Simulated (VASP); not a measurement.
Computed results, one entry a study.

```
! title: 1 units of ZrO2 (111) on Pb(111) in VASP
! method: PBE with D3(BJ); plane waves and PAW (Pb, O, Zr_sv) (and 1 further level or step)
! program: VASP 6.6.1
! settings of one run: PAW datasets (Pb, O, Zr_sv), PAW release PBE 64, 12×12×1 k-mesh, ENCUT 400 eV, ISMEAR -1, SIGMA 0.1 eV
! notes: Values taken over the cell’s volume include its vacuum. Spin-orbit coupling is left out, which matters for the heavy elements here. The cell in the plane was kept as given and was not relaxed here.
! work function of the clean slab: 4.47 eV
! polarisability per area of the slab or monolayer: 1.18 Å
CELL_PARAMETERS angstrom
3.58503 0.00000 0.00000
-1.79252 3.10473 0.00000
0.00000 0.00000 29.65531
ATOMIC_POSITIONS crystal
Pb 0.00000 0.00000 0.28933
Pb 0.66667 0.33333 0.38201
Pb 0.33333 0.66667 0.47869
Pb 0.00000 0.00000 0.56941
O 0.33333 0.66667 0.66456
O 0.66667 0.33333 0.72013
Zr 0.00000 0.00000 0.69257
```

Wall times in the study that this comes from, which may hold more runs than are used here (VASP, PBE+D3(BJ), ZrPb4O2, 7 atoms, k-mesh 12×12×1, cutoff 400 eV), all on 2 MPI ranks of Intel Xeon Platinum 8259CL at 2.50GHz (Skylake/Cascade Lake), shared host:

| run | runs | wall time |
| --- | --- | --- |
| relaxation of atoms | 1 | 15 min |
| SCF, bands and DOS | 1 | 3.4 min |
| SCF | 2 | 1.7 to 1.9 min each |

[Lines on the potential files, build, host, timing and source positions are cut from VASP's logs without a mark.]

[Logs are printed without paths, hosts, clocks, repeated set-up lines and the standing remarks that a program may print on its own settings, such as how far it seeks lower states.]

[Hosts, paths, dates, database ids (printed as entryN), source tags and the programs' standing remarks are cut or masked in the printed files.]

[Runs that stopped without an error message from VASP are left out.]

[In band tables of VASP the shares of atoms and orbitals are scaled to a sum of 1 inside the atoms' spheres.]
